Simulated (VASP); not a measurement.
Consider the following.

```xyz
1
Lattice="0.0000 1.9115 1.9115 1.9115 0.0000 1.9115 1.9115 1.9115 0.0000" Properties=species:S:1:pos:R:3 pbc="T T T"
Rh     0.0000     0.0000     0.0000
```

Computed with PBE GGA, VASP's PBE PAW potentials (set 64) (plane waves; VASP). Settings: 480 eV cut-off, 16×16×16 Γ-centred mesh, first-order Methfessel-Paxton smearing of 0.10 eV, potentials Rh_pv.

Stress in GPa, positive for a compressed cell; the cube axes lie along x, y and z, and the ions stay on their sites.

| strain | σxx | σyy | σzz |
|---|---|---|---|
| none | 1.49 | 1.49 | 1.49 |
| εxx = +2.0 %, εyy = +2.0 %, εzz = +2.0 % | -12.00 | -12.00 | -12.00 |
| εxx = +1.0 %, εyy = +1.0 %, εzz = +1.0 % | -5.83 | -5.83 | -5.83 |
| εyy = -1.0 % | 3.44 | 5.81 | 3.44 |
| εxx = -0.5 %, εyy = -0.5 %, εzz = -0.5 % | 5.63 | 5.63 | 5.63 |
| εxx = -1.5 % | 8.08 | 4.48 | 4.48 |

Problem. Fit C11 and C12 to these rows, and predict the stress for εzz = +3.0 %.

Solution. Least squares on Δσ_i = −C11 ε_i − C12 (ε_j + ε_k) over all components shown gives C11 = 393 GPa and C12 = 154 GPa (effective values, pulled below the elastic constants at zero strain by the large tensile strains in the fit), and so σxx, σyy, σzz = -3.14, -3.14, -10.31 GPa. The run gave -3.57, -3.57, -9.80 GPa; the difference holds the non-linear terms and numerical noise.

Left out are shears, moved atoms, failed runs and, from the fit, strains over 2.5 %.

The compound is Rh in the fcc structure.
